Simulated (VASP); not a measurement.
VASP runs on Cu (fcc) share one base input (PBE GGA, plane waves, VASP's PBE PAW potentials (set 64)) and change the settings named in each case.

**POSCAR**
```
Cu
1.0
  0.0000000000   1.8050000000   1.8050000000
  1.8050000000   0.0000000000   1.8050000000
  1.8050000000   1.8050000000   0.0000000000
Cu
1
Direct
  0.0000000000   0.0000000000   0.0000000000
```

KPOINTS:
```
Automatic mesh
0
Gamma
14 14 14
0 0 0
```

INCAR:
```
ALGO = Normal
EDIFF = 1E-7
ENCUT = 550
GGA = PE
ISIF = 2
ISMEAR = 1
LASPH = .TRUE.
LCHARG = .FALSE.
LMAXMIX = 4
LREAL = .FALSE.
LWAVE = .FALSE.
NELM = 100
PREC = Accurate
SIGMA = 0.1
SYSTEM = Cu
```

POTCAR, in this order: Cu (PBE.64 set). Program: vasp_std.

| change | electronic steps |
|---|---|
| base run | 12 |
| NBANDS = 7, NEDOS = 601 | 12 |
| NBANDS = 8, NEDOS = 601 | 12 |
| NBANDS = 10, NEDOS = 601 | 12 |
| NBANDS = 14, NEDOS = 601 | 12 |
| NBANDS = 22, NEDOS = 601 | 12 |
| NBANDS = 38, NEDOS = 601 | 12 |
| NBANDS = 70, NEDOS = 601 | 12 |
| NBANDS = 134, NEDOS = 601 | 12 |

The compound is Cu in the fcc structure. The cell was not relaxed at this level.
